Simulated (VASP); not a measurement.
Computed with r2SCAN meta-GGA, VASP's PBE PAW potentials (set 64) (plane waves; VASP).

Gaps are without spin-orbit coupling.

```json
{
  "volume_per_atom": "29.75 Å³/atom",
  "band gap (over mesh and band path)": "1.75 eV",
  "smallest direct gap (over mesh and band path)": "1.98 eV"
}
```

Question: Which relaxed crystal gives these values?
(A) Se, R-3 (148)
(B) MgBr2, P-3m1 (164)
(C) NaLiZnS2, P3m1 (156)
(D) PbIF, P4/nmm (129)

Answer: A, Se, R-3 (148)
